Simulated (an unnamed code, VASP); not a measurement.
## Ge8H (H-terminated Ge(111)): VASP beside the unnamed code

Wanted: the spread between two codes on one cell, functional and k mesh. The structure shown is the end of the VASP relaxation below.

Program: the unnamed code. Level of theory: plane waves, with VASP 6.6.1 beside it; single point at PBE. Results are calculated unless marked as measured.

### Step 1. The starting structure

The cell holds 18 atoms: 16 Ge and 2 H. Cell: a = 4.093 Å, b = 4.093 Å, c = 43.351 Å, α = 90.0°, β = 90.0°, γ = 60.0°. It derives from Ge. As first built, before any earlier steps moved the atoms (in the runner's words): 16 layers of Ge at this functional's lattice, H on top and H below. Vacuum lies along c.

### Step 2. VASP: relaxation, PBE

This run makes the geometry at which the two programs are then compared.

Lines of VASP's logs that name or quote its potential files are left out.

Input file INCAR:

```
SYSTEM = Ge8H
PREC = Normal
ENCUT = 320
EDIFF = 1E-05
NELM = 120
ISMEAR = 0
SIGMA = 0.03
LREAL = Auto
ALGO = Fast
GGA = PE
NBANDS = 51
LORBIT = 11
LWAVE = .FALSE.
LCHARG = .FALSE.
KPAR = 4
IBRION = 2
NSW = 60
ISIF = 2
EDIFFG = -0.03
POTIM = 0.4
MAXMIX = 40
IDIPOL = 3
LDIPOL = .TRUE.
DIPOL = 0.5 0.5 0.5
```

Input file POSCAR:

```
Ge8H
1.0
    4.0934265369      0.0000000000      0.0000000000
    2.0467132684      3.5450113694      0.0000000000
    0.0000000000      0.0000000000     43.3514485943
Ge H
16 2
Direct
    0.3333333300      0.3333333300      0.2205232000
    0.6666666700      0.6666666700      0.2397974600
    0.6666666700      0.6666666700      0.2976202500
    0.0000000000      0.0000000000      0.3168945100
    0.0000000000      0.0000000000      0.3747172900
    0.3333333300      0.3333333300      0.3939915600
    0.3333333300      0.3333333300      0.4518143400
    0.6666666700      0.6666666700      0.4710886100
    0.6666666700      0.6666666700      0.5289113900
    0.0000000000      0.0000000000      0.5481856600
    0.0000000000      0.0000000000      0.6060084400
    0.3333333300      0.3333333300      0.6252827100
    0.3333333300      0.3333333300      0.6831054900
    0.6666666700      0.6666666700      0.7023797500
    0.6666666700      0.6666666700      0.7602025400
    0.0000000000      0.0000000000      0.7794768000
    0.3333333300      0.3333333300      0.1845382400
    0.0000000000      0.0000000000      0.8154617600
```

Input file KPOINTS:

```
Automatic mesh
0
Gamma
9 9 1
0 0 0
```

PAW data sets: Ge and H (PBE family, release 64).

The run is started by

```bash
$ mpirun -np 4 vasp_std
```

Numbers of over 12 decimals in the logs are rounded to 6 here.

The program printed:

```text
[banner, memory and clock lines left out]
running    4 mpi-ranks, on    1 nodes
 distrk:  each k-point on    1 cores,    4 groups
 distr:  one band on    1 cores,    1 groups

 POSCAR found type information on POSCAR GeH
 POSCAR found :  2 types and      18 ions
 LDA part: xc-table for (Slater+PW92), standard interpolation
 POSCAR, INCAR and KPOINTS ok, starting setup
 FFT: planning ... GRIDC
 FFT: planning ... GRID_SOFT
 FFT: planning ... GRID
 WAVECAR not read
 entering main loop
       N       E                     dE             d eps       ncg     rms          rms(c)
DAV:   1     0.236648211345E+03    0.23665E+03   -0.16993E+04  1224   0.672E+02
DAV:   2    -0.523347077121E+02   -0.28898E+03   -0.27559E+03  1636   0.143E+02
DAV:   3    -0.782573820371E+02   -0.25923E+02   -0.25463E+02  1487   0.447E+01
DAV:   4    -0.790449559219E+02   -0.78757E+00   -0.78265E+00  1680   0.831E+00
DAV:   5    -0.790683990116E+02   -0.23443E-01   -0.23418E-01  1592   0.134E+00    0.892E+00
RMM:   6    -0.783485272034E+02    0.71987E+00   -0.35956E-01  1225   0.162E+00    0.533E+00
RMM:   7    -0.780270197834E+02    0.32151E+00   -0.88909E-01  1229   0.274E+00    0.625E-01
RMM:   8    -0.780229597947E+02    0.40600E-02   -0.64172E-02  1247   0.920E-01    0.385E-01
RMM:   9    -0.780212484982E+02    0.17113E-02   -0.27896E-02  1263   0.465E-01    0.138E-01
RMM:  10    -0.780210373476E+02    0.21115E-03   -0.43403E-03  1319   0.188E-01    0.842E-02
RMM:  11    -0.780206925316E+02    0.34482E-03   -0.27275E-03  1226   0.138E-01    0.421E-02
RMM:  12    -0.780209102693E+02   -0.21774E-03   -0.57071E-04  1293   0.581E-02    0.220E-02
RMM:  13    -0.780214054588E+02   -0.49519E-03   -0.25566E-04  1191   0.405E-02    0.150E-02
RMM:  14    -0.780216623621E+02   -0.25690E-03   -0.10076E-04  1056   0.214E-02    0.678E-03
RMM:  15    -0.780219796863E+02   -0.31732E-03   -0.66749E-05   988   0.170E-02    0.373E-03
RMM:  16    -0.780220119157E+02   -0.32229E-04   -0.12413E-05   862   0.789E-03    0.237E-03
RMM:  17    -0.780221018414E+02   -0.89926E-04   -0.67986E-06   822   0.555E-03    0.126E-03
RMM:  18    -0.780221127045E+02   -0.10863E-04   -0.11450E-06   560   0.275E-03    0.706E-04
RMM:  19    -0.780221258354E+02   -0.13131E-04   -0.13107E-06   527   0.267E-03    0.514E-04
RMM:  20    -0.780221286823E+02   -0.28469E-05   -0.92568E-08   428   0.205E-03
   1 F= -.78022129E+02 E0= -.78021914E+02  d E =-.780221E+02
[... from here on, the cycles between the ionic steps are left out ...]
   2 F= -.78032410E+02 E0= -.78032199E+02  d E =-.102816E-01
   3 F= -.78032438E+02 E0= -.78032226E+02  d E =-.103091E-01
   4 F= -.78034681E+02 E0= -.78034470E+02  d E =-.224301E-02
   5 F= -.78038320E+02 E0= -.78038110E+02  d E =-.588263E-02
   6 F= -.78038442E+02 E0= -.78038232E+02  d E =-.600458E-02
   7 F= -.78039305E+02 E0= -.78039094E+02  d E =-.862235E-03
   8 F= -.78039328E+02 E0= -.78039117E+02  d E =-.885855E-03
   9 F= -.78039838E+02 E0= -.78039627E+02  d E =-.509662E-03
  10 F= -.78039838E+02 E0= -.78039627E+02  d E =-.510091E-03
 curvature:  -1.44 expect dE=-0.398E-03 dE for cont linesearch -0.295E-06
 trial: gam= 0.37461 g(F)=  0.276E-03 g(S)=  0.000E+00 ort = 0.141E-04 (trialstep = 0.177E+01)
 search vector abs. value=  0.423E-03
 bond charge predicted
       N       E                     dE             d eps       ncg     rms          rms(c)
DAV:   1    -0.780400810085E+02   -0.24352E-03   -0.10532E-02  1266   0.352E-01    0.331E-02
RMM:   2    -0.780400831724E+02   -0.21639E-05   -0.60131E-04  1225   0.718E-02    0.203E-02
RMM:   3    -0.780401304633E+02   -0.47291E-04   -0.14511E-04  1235   0.327E-02    0.208E-02
RMM:   4    -0.780401250414E+02    0.54218E-05   -0.19001E-05   871   0.130E-02
  11 F= -.78040125E+02 E0= -.78039914E+02  d E =-.286686E-03
 trial-energy change:   -0.000287  1 .order   -0.000275   -0.000497   -0.000054
 step:   1.9809(harm=  1.9809)  dis= 0.00352  next Energy=   -78.040117 (dE=-0.278E-03)
 reached required accuracy - stopping structural energy minimisation
```

From OUTCAR (step 2):

```text
ion  position               nearest neighbor table
   1  0.333  0.333  0.221-  17 1.56   2 2.51   2 2.51   2 2.51
   2  0.667  0.667  0.240-   1 2.51   1 2.51   1 2.51   3 2.51
   3  0.667  0.667  0.298-   4 2.51   4 2.51   4 2.51   2 2.51
   4  0.000  0.000  0.317-   5 2.51   3 2.51   3 2.51   3 2.51
   5  0.000  0.000  0.375-   4 2.51   6 2.51   6 2.51   6 2.51
   6  0.333  0.333  0.394-   7 2.51   5 2.51   5 2.51   5 2.51
   7  0.333  0.333  0.452-   6 2.51   8 2.51   8 2.51   8 2.51
   8  0.667  0.667  0.471-   9 2.51   7 2.51   7 2.51   7 2.51
   9  0.667  0.667  0.529-   8 2.51  10 2.51  10 2.51  10 2.51
  10  0.000  0.000  0.548-  11 2.51   9 2.51   9 2.51   9 2.51
  11  0.000  0.000  0.606-  10 2.51  12 2.51  12 2.51  12 2.51
  12  0.333  0.333  0.625-  13 2.51  11 2.51  11 2.51  11 2.51
  13  0.333  0.333  0.683-  12 2.51  14 2.51  14 2.51  14 2.51
  14  0.667  0.667  0.702-  13 2.51  13 2.51  13 2.51  15 2.51
  15  0.667  0.667  0.760-  16 2.51  16 2.51  16 2.51  14 2.51
  16  0.000  0.000  0.779-  18 1.56  15 2.51  15 2.51  15 2.51
  17  0.333  0.333  0.185-   1 1.56
  18  0.000  0.000  0.815-  16 1.56

  LATTYP: Found a hexagonal cell.
 ALAT       =     4.0934265368
 C/A-ratio  =    10.5905036293

 Subroutine GETGRP returns: Found 12 space group operations
 (whereof  6 operations were pure point group operations)

The static configuration has the point symmetry C_3v.
 The point group associated with its full space group is D_3d.

 Found     12 irreducible k-points:

   k-points           NKPTS =     12   k-points in BZ     NKDIM =     12   number of bands    NBANDS=     51

   dimension x,y,z NGX =    18 NGY =   18 NGZ =  192
   dimension x,y,z NGXF=    36 NGYF=   36 NGZF=  384

   ENCUT  =  320.0 eV  23.52 Ry    4.85 a.u.   5.97  5.97 63.23*2*pi/ulx,y,z

   NELECT =      66.0000    total number of electrons

 k-points in reciprocal lattice and weights: Automatic mesh
   0.00000000  0.00000000  0.00000000       0.012
   0.11111111 -0.00000000  0.00000000       0.074
   0.22222222  0.00000000  0.00000000       0.074
   0.33333333  0.00000000  0.00000000       0.074
   0.44444444  0.00000000  0.00000000       0.074
   0.22222222  0.11111111  0.00000000       0.074
   0.33333333  0.11111111  0.00000000       0.148
   0.44444444  0.11111111  0.00000000       0.148
  -0.44444444  0.11111111  0.00000000       0.074
   0.44444444  0.22222222  0.00000000       0.074
  -0.44444444  0.22222222  0.00000000       0.148
  -0.33333333  0.33333333  0.00000000       0.025

 dipolmoment           0.000000      0.000000     -0.000000 electrons x Angstroem

 average (electrostatic) potential at core
       1 -36.2716       2 -36.3212       3 -36.3433       4 -36.3530       5 -36.3523
       6 -36.3559       7 -36.3710       8 -36.3718       9 -36.3718      10 -36.3710
      11 -36.3559      12 -36.3523      13 -36.3530      14 -36.3433      15 -36.3212
      16 -36.2716      17 -36.5768      18 -36.5768

 E-fermi :   0.3192

 k-point     1 :       0.0000    0.0000    0.0000
  band No.  band energies     occupation
    ...
     30       0.1615      2.00000
     31       0.1615      2.00000
     32       0.2553      1.99739
     33       0.3191      1.00051
     34       0.3191      1.00048
     35       0.3860      0.00162
     36       0.4636      0.00000
     37       0.5623      0.00000
     38       0.7351      0.00000
     39       0.8646      0.00000
    ...

 k-point     2 :       0.1111   -0.0000    0.0000
  band No.  band energies     occupation
    ...
     29      -0.5262      2.00000
     30      -0.2771      2.00000
     31      -0.1308      2.00000
     32      -0.0396      2.00000
     33       0.1223      2.00000
     34       1.2988      0.00000
     35       1.4450      0.00000
     36       1.5160      0.00000
     37       1.5977      0.00000
     38       1.6962      0.00000
    ...

 k-point     3 :       0.2222    0.0000    0.0000
  band No.  band energies     occupation
    ...
     29      -1.0037      2.00000
     30      -0.7379      2.00000
     31      -0.5442      2.00000
     32      -0.4886      2.00000
     33      -0.3206      2.00000
     34       1.1527      0.00000
     35       1.6418      0.00000
     36       1.7036      0.00000
     37       1.8491      0.00000
     38       1.8804      0.00000
    ...

  Total       -0.8458085     -0.8458085     -1.4053223      0.0000000     -0.0000000      0.0000000
  in kB       -2.1541422     -2.1541422     -3.5791365      0.0000000     -0.0000000      0.0000000
  external PRESSURE =      -2.6291403 kB  Pullay stress =       0.0000000 kB

  energy-cutoff  :      320.00
  volume of cell :      629.08
      direct lattice vectors                 reciprocal lattice vectors
     4.093426537  0.000000000  0.000000000     0.244294112 -0.141043271  0.000000000
     2.046713268  3.545011369  0.000000000     0.000000000  0.282086542  0.000000000
     0.000000000  0.000000000 43.351448594     0.000000000  0.000000000  0.023067280

 POSITION                                       TOTAL-FORCE (eV/Angst)
 -----------------------------------------------------------------------------------
      2.04671      1.18167      9.59884         0.000000     -0.000000      0.000372
      4.09343      2.36334     10.38926         0.000000     -0.000000      0.003084
      4.09343      2.36334     12.88645         0.000000     -0.000000     -0.000166
      2.04671      3.54501     13.72332         0.000000      0.000000      0.021558
      6.14014      3.54501     16.23489         0.000000      0.000000     -0.000110
      2.04671      1.18167     17.07784         0.000000      0.000000     -0.010856
      2.04671      1.18167     19.58552         0.000000      0.000000     -0.004484
      4.09343      2.36334     20.42405         0.000000      0.000000     -0.010557
      4.09343      2.36334     22.92740        -0.000000      0.000000      0.010557
      6.14014      3.54501     23.76593        -0.000000     -0.000000      0.004484
      4.09343      0.00000     26.27361        -0.000000     -0.000000      0.010856
      2.04671      1.18167     27.11656        -0.000000      0.000000      0.000110
      2.04671      1.18167     29.62812         0.000000      0.000000     -0.021558
      4.09343      2.36334     30.46500         0.000000      0.000000      0.000166
      4.09343      2.36334     32.96219         0.000000      0.000000     -0.003084
      4.09343      0.00000     33.75261        -0.000000     -0.000000     -0.000372
      2.04671      1.18167      8.02487         0.000000      0.000000      0.013206
      2.04671      3.54501     35.32658         0.000000      0.000000     -0.013206
 -----------------------------------------------------------------------------------
    total drift:                               -0.000001     -0.000000      0.000004

  FREE ENERGIE OF THE ION-ELECTRON SYSTEM (eV)
  ---------------------------------------------------
  free  energy   TOTEN  =       -78.0401250414 eV

  energy  without entropy=      -78.0397034236  energy(sigma->0) =      -78.03991423

 reached required accuracy - stopping structural energy minimisation

 vacuum level on the upper side and lower side of the slab         4.687         4.687

 total charge
# of ion       s       p       d       tot
------------------------------------------
    1        1.112   1.271   0.066   2.449
    2        1.126   1.221   0.053   2.400
    3        1.133   1.201   0.053   2.387
    4        1.136   1.193   0.053   2.381
    5        1.137   1.191   0.052   2.380
    6        1.137   1.191   0.052   2.381
    7        1.137   1.192   0.053   2.382
    8        1.137   1.193   0.053   2.383
    9        1.137   1.193   0.053   2.383
   10        1.137   1.192   0.053   2.382
   11        1.137   1.191   0.052   2.381
   12        1.137   1.191   0.052   2.380
   13        1.136   1.193   0.053   2.381
   14        1.133   1.201   0.053   2.387
   15        1.126   1.221   0.053   2.400
   16        1.112   1.271   0.066   2.449
   17        0.529   0.010   0.000   0.539
   18        0.529   0.010   0.000   0.539
--------------------------------------------------
tot         19.170  19.327   0.868  39.364

[... 3 further parts left out ...]
```

CONTCAR:

```
Ge8H
   1.00000000000000
     4.0934265369000000    0.0000000000000000    0.0000000000000000
     2.0467132684000000    3.5450113694000001    0.0000000000000000
     0.0000000000000000    0.0000000000000000   43.3514485943000025
  Ge              H
    16     2
Direct
     0.3333333300000021    0.3333333300000021    0.2214190309986805
     0.6666666699999979    0.6666666699999979    0.2396519163678422
     0.6666666699999979    0.6666666699999979    0.2972553115911070
     0.0000000000000000    1.0000000000000000    0.3165597770948004
     1.0000000000000000    1.0000000000000000    0.3744946616446644
     0.3333333300000021    0.3333333300000021    0.3939393314061621
     0.3333333300000021    0.3333333300000021    0.4517846767222494
     0.6666666699999979    0.6666666699999979    0.4711272496234212
     0.6666666699999979    0.6666666699999979    0.5288727503765790
     1.0000000000000000    1.0000000000000000    0.5482153232777506
     1.0000000000000000    0.0000000000000000    0.6060606685938378
     0.3333333300000021    0.3333333300000021    0.6255053383553356
     0.3333333300000021    0.3333333300000021    0.6834402229051997
     0.6666666699999979    0.6666666699999979    0.7027446884088930
     0.6666666699999979    0.6666666699999979    0.7603480836321578
     1.0000000000000000    0.0000000000000000    0.7785809690013195
     0.3333333300000021    0.3333333300000021    0.1851118630186910
     0.0000000000000000    1.0000000000000000    0.8148881369813091
```

(Part 1 of 2 ends here.)

[Lines on the potential files, build, host, timing and source positions are cut from VASP's logs without a mark.]

[Logs are printed without paths, hosts, clocks, repeated set-up lines and the standing remarks that a program may print on its own settings, such as how far it seeks lower states.]

[Hosts, paths, dates, database ids (printed as entryN), source tags and the programs' standing remarks are cut or masked in the printed files.]
